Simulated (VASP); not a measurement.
# Zr3PdSe4 (Im-3m) in VASP: further runs

Runs on Zr3PdSe4. Level: PBE. Tasks: relaxation of cell and atoms.

Program: VASP 6.6.1. These are calculated values, not measurements. Logs are shortened: lines on timing, memory, paths and dates and some standing lists are left out, and cuts for length are marked.

**1. Starting point**

The structure is cubic, space group Im-3m (No. 229). The conventional cell has a = 7.367 Å, b = 7.367 Å, c = 7.367 Å, α = 90.00°, β = 90.00°, γ = 90.00°. Zr (site symmetry 4/mmm) is surrounded by 8 Se at 3.19 Å. Pd (site symmetry m-3m) has 8 Se at 3.19 Å as nearest neighbours. Se (site symmetry -3m) has 6 Zr at 3.19 Å and 2 Pd at 3.19 Å as nearest neighbours.

The cell was built by a generator and needn't be a form met in nature.

**2. Relaxation of cell and atoms, PBE**

Input file INCAR:

```
PREC = Normal ; ENCUT = 520
EDIFF = 1E-4 ; ISMEAR = 0
SIGMA = 0.15 ; LREAL = F
LASPH = T ; NELM = 60
ALGO = Fast ; ISIF = 3
LWAVE = F ; LCHARG = F
GGA = PE ; IBRION = 2
NSW = 24 ; EDIFFG = -0.08
```

Input file KPOINTS:

```
regular mesh
0
Gamma
  3 3 3
```

Input file POSCAR:

```
Zr3PdSe4
1.0
   -3.6836542100      3.6836542100      3.6836542100
    3.6836542100     -3.6836542100      3.6836542100
    3.6836542100      3.6836542100     -3.6836542100
Zr Pd Se
3 1 4
Direct
    0.0000000000      0.5000000000      0.5000000000
    0.5000000000      0.0000000000      0.5000000000
    0.5000000000      0.5000000000      0.0000000000
    0.0000000000      0.0000000000      0.0000000000
    0.5000000000      0.5000000000      0.5000000000
    0.0000000000      0.0000000000      0.5000000000
    0.0000000000      0.5000000000      0.0000000000
    0.5000000000      0.0000000000      0.0000000000
```

Potentials or basis: VASP PAW PBE potentials, release 64 (Zr_sv, Pd, Se).

Run with:

```bash
$ cat potpaw_PBE.64/Zr_sv/POTCAR potpaw_PBE.64/Pd/POTCAR potpaw_PBE.64/Se/POTCAR > POTCAR
$ mpirun -np 1 vasp_std > vasp.out
```

OUTCAR:

```text
PREC = Normal
   ENCUT = 520
   EDIFF = 1E-4
   ISMEAR = 0
   LREAL = F
   LASPH = T
   NELM = 60
   ISIF = 3
   GGA = PE
   IBRION = 2
   NSW = 24
   EDIFFG = -0.08

 ion  position               nearest neighbor table
   1  0.000  0.500  0.500-   5 3.19   6 3.19   7 3.19   8 3.19   7 3.19   6 3.19   5 3.19   8 3.19
                             2 3.68   3 3.68   2 3.68   3 3.68
   2  0.500  0.000  0.500-   5 3.19   6 3.19   7 3.19   8 3.19   8 3.19   5 3.19   6 3.19   7 3.19
                             3 3.68   1 3.68   1 3.68   3 3.68
   3  0.500  0.500  0.000-   5 3.19   6 3.19   7 3.19   8 3.19   5 3.19   8 3.19   7 3.19   6 3.19
                             2 3.68   1 3.68   1 3.68   2 3.68
   4  0.000  0.000  0.000-
   5  0.500  0.500  0.500-   1 3.19   2 3.19   3 3.19   3 3.19   2 3.19   1 3.19
   6  0.000  0.000  0.500-   1 3.19   2 3.19   3 3.19   1 3.19   2 3.19   3 3.19
   7  0.000  0.500  0.000-   1 3.19   2 3.19   3 3.19   1 3.19   3 3.19   2 3.19
   8  0.500  0.000  0.000-   1 3.19   2 3.19   3 3.19   2 3.19   3 3.19   1 3.19

  LATTYP: Found a body centered cubic cell.
 ALAT       =     7.3673084200

  Lattice vectors:

 A1 = (  -3.6836542100,   3.6836542100,   3.6836542100)
 A2 = (   3.6836542100,  -3.6836542100,   3.6836542100)
 A3 = (   3.6836542100,   3.6836542100,  -3.6836542100)

Analysis of symmetry for initial positions (statically):
=====================================================================
 Subroutine PRICEL returns:
 Original cell was already a primitive cell.

 Routine SETGRP: Setting up the symmetry group for a
 body centered cubic supercell.

 Subroutine GETGRP returns: Found 48 space group operations
 (whereof 48 operations were pure point group operations)
 out of a pool of 48 trial point group operations.

The static configuration has the point symmetry O_h .

Analysis of symmetry for dynamics (positions and initial velocities):
=====================================================================
 Subroutine PRICEL returns:
 Original cell was already a primitive cell.

 Routine SETGRP: Setting up the symmetry group for a
 body centered cubic supercell.

 Subroutine GETGRP returns: Found 48 space group operations
 (whereof 48 operations were pure point group operations)
 out of a pool of 48 trial point group operations.

The dynamic configuration has the point symmetry O_h .

 Subroutine INISYM returns: Found 48 space group operations
 (whereof 48 operations are pure point group operations),
 and found     1 'primitive' translations

----------------------------------------------------------------------------------------

                                     Primitive cell

  volume of cell :     199.9386

  direct lattice vectors                    reciprocal lattice vectors
    -3.683654210  3.683654210  3.683654210     0.000000000  0.135734782  0.135734782
     3.683654210 -3.683654210  3.683654210     0.135734782  0.000000000  0.135734782
     3.683654210  3.683654210 -3.683654210     0.135734782  0.135734782  0.000000000

  length of vectors
     6.380276249  6.380276249  6.380276249     0.191957969  0.191957969  0.191957969

  position of ions in fractional coordinates (direct lattice)
     0.000000000  0.500000000  0.500000000
     0.500000000  0.000000000  0.500000000
     0.500000000  0.500000000  0.000000000
     0.000000000  0.000000000  0.000000000
     0.500000000  0.500000000  0.500000000
     0.000000000  0.000000000  0.500000000
     0.000000000  0.500000000  0.000000000
     0.500000000  0.000000000  0.000000000

  ion indices of the primitive-cell ions
   primitive index   ion index
                 1           1
                 2           2
                 3           3
                 4           4
                 5           5
                 6           6
                 7           7
                 8           8

----------------------------------------------------------------------------------------

 KPOINTS: regular mesh

Automatic generation of k-mesh.
 Grid dimensions read from file:
 generate k-points for:    3    3    3

 Generating k-lattice:

  Cartesian coordinates                     Fractional coordinates (reciprocal lattice)
     0.000000000  0.045244927  0.045244927     0.333333333  0.000000000  0.000000000
     0.045244927  0.000000000  0.045244927     0.000000000  0.333333333  0.000000000
     0.045244927  0.045244927  0.000000000     0.000000000  0.000000000  0.333333333

  Length of vectors
     0.063985990  0.063985990  0.063985990

  Shift w.r.t. Gamma in fractional coordinates (k-lattice)
     0.000000000  0.000000000  0.000000000

 Subroutine IBZKPT returns following result:
 ===========================================

 Found      4 irreducible k-points:

 Following reciprocal coordinates:
            Coordinates               Weight
  0.000000  0.000000  0.000000      1.000000
  0.333333  0.000000  0.000000     12.000000
  0.333333  0.333333  0.000000      8.000000
 -0.333333  0.333333  0.333333      6.000000
   k-points           NKPTS =      4   k-points in BZ     NKDIM =      4   number of bands    NBANDS=     42
   number of dos      NEDOS =    301   number of ions     NIONS =      8
   total plane-waves  NPLWV =  46656
   dimension x,y,z NGX =    36 NGY =   36 NGZ =   36
   dimension x,y,z NGXF=    72 NGYF=   72 NGZF=   72
   ions per type =               3   1   4
   NGX,Y,Z   is equivalent  to a cutoff of   9.38,  9.38,  9.38 a.u.
   NGXF,Y,Z  is equivalent  to a cutoff of  18.76, 18.76, 18.76 a.u.
 SYSTEM =  unknown system
   PREC   = normal    normal or accurate (medium, high low for compatibility)
   ISTART =      0    job   : 0-new  1-cont  2-samecut
   ICHARG =      2    charge: 1-file 2-atom 10-const
   ISPIN  =      1    spin polarized calculation?
   LNONCOLLINEAR =      F non collinear calculations
   LSORBIT =      F    spin-orbit coupling
   LASPH  =      T    aspherical Exc in radial PAW
   ENCUT  =  520.0 eV  38.22 Ry    6.18 a.u.  11.86 11.86 11.86*2*pi/ulx,y,z
   NELM   =     60;   NELMIN=  2; NELMDL= -5     # of ELM steps
   EDIFF  = 0.1E-03   stopping-criterion for ELM
   LREAL  =      F    real-space projection
   EDIFFG = -.8E-01   stopping-criterion for IOM
   NSW    =     24    number of steps for IOM
   IBRION =      2    ionic relax: 0-MD 1-quasi-New 2-CG
   NFREE  =      1    steps in history (QN), initial steepest desc. (CG)
   ISIF   =      3    stress and relaxation
   ISYM   =      2    0-nonsym 1-usesym 2-fastsym
   POTIM  = 0.5000    time-step for ionic-motion
   TEBEG  =    0.0;   TEEND  =   0.0 temperature during run
   PSTRESS=    0.0 pullay stress
   NELECT =      70.0000    total number of electrons
   NUPDOWN=      -1.0000    fix difference up-down
   EMIN   =  10.00;   EMAX   =-10.00  energy-range for DOS
   EFERMI =   0.00;   METHOD = LEGACY
   ISMEAR =     0;   SIGMA  =   0.15  broadening in eV -4-tet -1-fermi 0-gaus
   EFERMI_NEDOS =   21; number of points for ismear=-14 and -15
   IALGO  =     68    algorithm
   IMIX   =      4    mixing-type and parameters
     AMIX     =   0.40;   BMIX     =  1.00
     AMIX_MAG =   1.60;   BMIX_MAG =  1.00
  volume/ion in A,a.u.               =      24.99       168.66
  Fermi-wavevector in a.u.,A,eV,Ry     =   1.153830  2.180423 18.113772  1.331325
  Thomas-Fermi vector in A             =   2.290471
   LORBIT       =      0    0 simple, 1 ext, 2 COOP (PROOUT), +10 PAW based schemes
   GGA     = PE    functional components
   LHFCALC =     F    Hartree Fock is set to
   AEXX    =    0.0000 exact exchange contribution
   IVDW    =     0    specifies the selected vdW correction
   LEPSILON=     F    determine dielectric tensor
   LRPA    =     F    only Hartree local field effects (RPA)
 conjugate gradient relaxation of ions
 non-spin polarized calculation
 RMM-DIIS sequential band-by-band and
 Gauss-broadening in eV      SIGMA  =   0.15
  energy-cutoff  :      520.00
  volume of cell :      199.94
 maximum number of plane-waves:      5425
   NGX = 23   NGY = 23   NGZ = 23

--------------------------------------- Ionic step        1  -------------------------------------------

 number of electron      70.0000003 magnetization

 Free energy of the ion-electron system (eV)
  ---------------------------------------------------
  ext. energy  EPLUGINS =         0.00000000
  ---------------------------------------------------
  free energy    TOTEN  =       -48.51203390 eV

  energy without entropy =      -48.45625264  energy(sigma->0) =      -48.48414327

------------------------ aborting loop because EDIFF is reached ----------------------------------------

  FORCE on cell =-STRESS in cart. coord.  units (eV):
  Direction    XX          YY          ZZ          XY          YZ          ZX
  --------------------------------------------------------------------------------------
  -------------------------------------------------------------------------------------
  Total      -21.7119788    -21.7119788    -21.7119788      0.0000000      0.0000000      0.0000000
  in kB     -173.9856505   -173.9856505   -173.9856505      0.0000000      0.0000000      0.0000000
  external PRESSURE =    -173.9856505 kB  Pullay stress =       0.0000000 kB
[... 27 lines left out ...]
  energy  without entropy=      -48.4562526379  energy(sigma->0) =      -48.48414327

--------------------------------------- Ionic step        2  -------------------------------------------

 number of electron      69.9999974 magnetization

 E-fermi :  11.2602     XC(G=0): -12.1538

 val. band max:       11.2401693268   @ k =   0.3333   0.0000   0.0000
 cond. band min:      11.3899662195   @ k =   0.0000   0.0000   0.0000
 fundamental gap:      0.1497968927
 Fermi energy:        11.2602009672

 k-point     1 :       0.0000    0.0000    0.0000
  band No.  band energies     occupation
      1     -38.4064      2.00000
      2     -38.3270      2.00000
      3     -38.3270      2.00000
      4     -16.7675      2.00000
      5     -16.7675      2.00000
      6     -16.7675      2.00000
[... 208 lines left out ...]
  energy  without entropy=      -51.2233255777  energy(sigma->0) =      -51.24435401

--------------------------------------- Ionic step        3  -------------------------------------------

 number of electron      70.0000008 magnetization

 Free energy of the ion-electron system (eV)
  ---------------------------------------------------
  ext. energy  EPLUGINS =         0.00000000
  ---------------------------------------------------
  free energy    TOTEN  =       -52.20768656 eV

  energy without entropy =      -52.16610236  energy(sigma->0) =      -52.18689446

 E-fermi :   9.4307     XC(G=0): -11.5080

 val. band max:        9.4022568053   @ k =   0.3333   0.0000   0.0000
 cond. band min:       9.7077773531   @ k =   0.0000   0.0000   0.0000
 fundamental gap:      0.3055205478
 Fermi energy:         9.4307252670

 k-point     1 :       0.0000    0.0000    0.0000
  band No.  band energies     occupation
      1     -40.4550      2.00000
      2     -40.4106      2.00000
      3     -40.4106      2.00000
      4     -18.6327      2.00000
      5     -18.6327      2.00000
      6     -18.6327      2.00000
[... 204 lines left out ...]
  FREE ENERGIE OF THE ION-ELECTRON SYSTEM (eV)
  ---------------------------------------------------
  free  energy   TOTEN  =       -52.2076865630 eV

  energy  without entropy=      -52.1661023605  energy(sigma->0) =      -52.18689446

 reached required accuracy - stopping structural energy minimisation
```

It took 54 s on 1 thread of Intel Xeon 6975P-C (Granite Rapids), shared host; peak memory 0.23 GiB.

What came out:

```yaml
Free_energy: -52.2077 eV
Relaxed_volume: 18.64 Å³/atom
Relaxed_cell: a = 5.786 Å, b = 5.786 Å, c = 5.786 Å, α = 109.47°, β = 109.47°, γ = 109.47°
Space_group_after_relaxing_to_0.05_Å: Im-3m (No. 229)
Energy_gained_by_relaxing: 462.0 meV/atom
Ionic_steps: 3
Pressure_after_relaxing: -0.5 GPa
Band_gap_on_the_k_mesh: none (metal or under the smearing width)
```

Step by step:
```csv
step,energy change (eV),largest force (eV/Å),pressure (GPa),volume (Å³)
1,0.0000,0.0000,-17.40,199.94
2,-2.7533,0.0000,19.55,131.24
3,-3.6957,0.0000,-0.50,149.11
```

Final structure:
```yaml
crystal:
  lattice:
    - [-3.34055, 3.34055, 3.34055]
    - [3.34055, -3.34055, 3.34055]
    - [3.34055, 3.34055, -3.34055]
  atoms:
    - { symbol: Zr, position: [0.00000, 0.50000, 0.50000] }
    - { symbol: Zr, position: [0.50000, 0.00000, 0.50000] }
    - { symbol: Zr, position: [0.50000, 0.50000, 0.00000] }
    - { symbol: Pd, position: [0.00000, 0.00000, 0.00000] }
    - { symbol: Se, position: [0.50000, 0.50000, 0.50000] }
    - { symbol: Se, position: [0.00000, 0.00000, 0.50000] }
    - { symbol: Se, position: [0.00000, 0.50000, 0.00000] }
    - { symbol: Se, position: [0.50000, 0.00000, 0.00000] }
```

Levels at points of the mesh, in eV from the Fermi level:
```
           k point  band 32  band 33  band 34  band 35  band 36  band 37  band 38  band 39
(0.00, 0.00, 0.00)    -1.93    -1.93    -0.93    -0.93    -0.40     0.28     0.28     0.65
```

Caveat: the k mesh is coarse (spacing up to 0.40 Å⁻¹), so the values aren't converged; the volume moved by over 15 % at a fixed basis, so the end points are rough; the relaxation stopped at a loose force limit of 0.08 eV/Å, so its end isn't a converged minimum.

(Continued in part 2 of 2.)
